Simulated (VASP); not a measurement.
Output of a VASP run:

File OSZICAR:
```
       N       E                     dE             d eps       ncg     rms          rms(c)
DAV:   1     0.141414012364E+03    0.14141E+03   -0.93036E+03  2448   0.151E+03
DAV:   2    -0.658345494823E+01   -0.14800E+03   -0.13960E+03  2724   0.355E+02
DAV:   3    -0.142288829014E+02   -0.76454E+01   -0.75795E+01  3084   0.827E+01
DAV:   4    -0.145027517526E+02   -0.27387E+00   -0.27358E+00  3672   0.141E+01
DAV:   5    -0.145058350829E+02   -0.30833E-02   -0.30830E-02  3000   0.157E+00    0.860E+00
DAV:   6    -0.128203977046E+02    0.16854E+01   -0.89195E+00  2880   0.278E+01    0.371E+00
DAV:   7    -0.127742667312E+02    0.46131E-01   -0.74122E-01  3404   0.850E+00    0.175E+00
DAV:   8    -0.127755426444E+02   -0.12759E-02   -0.85515E-02  2620   0.336E+00    0.443E-01
DAV:   9    -0.127734569598E+02    0.20857E-02   -0.26339E-02  3104   0.134E+00    0.139E-01
DAV:  10    -0.127738784655E+02   -0.42151E-03   -0.22713E-03  2680   0.483E-01    0.270E-02
DAV:  11    -0.127739595750E+02   -0.81109E-04   -0.40005E-04  3516   0.164E-01    0.347E-02
DAV:  12    -0.127739394104E+02    0.20165E-04   -0.81940E-05  2808   0.944E-02    0.423E-03
DAV:  13    -0.127739395285E+02   -0.11812E-06   -0.48389E-06  3312   0.227E-02    0.109E-03
DAV:  14    -0.127739394921E+02    0.36376E-07   -0.24402E-07  3016   0.444E-03
   1 F= -.12773939E+02 E0= -.12773939E+02  d E =-.993388E-19
```

File OUTCAR:
```
------------------------ aborting loop because EDIFF is reached ----------------------------------------
  FORCE on cell =-STRESS in cart. coord.  units (eV):
  Direction    XX          YY          ZZ          XY          YZ          ZX
  --------------------------------------------------------------------------------------
  Total       -0.0460486      0.5285225     -0.0460486     -0.0000000      0.0000000      0.0000000
  in kB       -2.6043217     29.8910554     -2.6043217     -0.0000000      0.0000000      0.0000000
  external PRESSURE =       8.2274707 kB  Pullay stress =       0.0000000 kB
  volume of cell :       28.33
      direct lattice vectors                 reciprocal lattice vectors
     0.000000000  2.419548120  2.419548120    -0.206650157  0.206650157  0.206650157
     2.419548120  0.000000000  2.419548120     0.206650157 -0.206650157  0.206650157
     2.419548120  2.419548120  0.000000000     0.206650157  0.206650157 -0.206650157
 POSITION                                       TOTAL-FORCE (eV/Angst)
 -----------------------------------------------------------------------------------
      0.00000      0.00000      0.00000         0.000000      0.487683      0.000000
      2.41955      2.56955      2.41955         0.000000     -0.487683      0.000000
 -----------------------------------------------------------------------------------
    total drift:                               -0.000001      0.000194     -0.000001
  FREE ENERGIE OF THE ION-ELECTRON SYSTEM (eV)
  ---------------------------------------------------
  free  energy   TOTEN  =       -12.7739394921 eV

  energy  without entropy=      -12.7739394921  energy(sigma->0) =      -12.77393949
```
(Selected blocks of OUTCAR.)

### POSCAR
```
CaO
1
    0.0000000000     2.4195481199     2.4195481199
    2.4195481199    -0.0000000000     2.4195481199
    2.4195481199     2.4195481199     0.0000000000
Ca O
1 1
Direct
  0.0000000000   0.0000000000   0.0000000000
  0.5309975236   0.4690024764   0.5309975236
```

### Question
Write an INCAR and KPOINTS that could have produced this output.

### Answer
One answer among several that fit: the input of the run itself, PBE GGA, plane waves, VASP's PBE PAW potentials (set 64).

KPOINTS:
```
Automatic mesh
0
Gamma
10 10 10
0 0 0
```

### INCAR
```
SYSTEM = CaO
PREC = Accurate
ENCUT = 600
EDIFF = 1E-7
NELM = 100
ALGO = Normal
LREAL = .FALSE.
LASPH = .TRUE.
ISMEAR = 0
SIGMA = 0.05
GGA = PE
LWAVE = .FALSE.
LCHARG = .FALSE.
ISIF = 2
```

POTCAR, in this order: Ca_sv O (PBE.64 set). Program: vasp_std.

The compound is CaO in the rock salt structure. This cell was strained or had an atom moved on purpose.
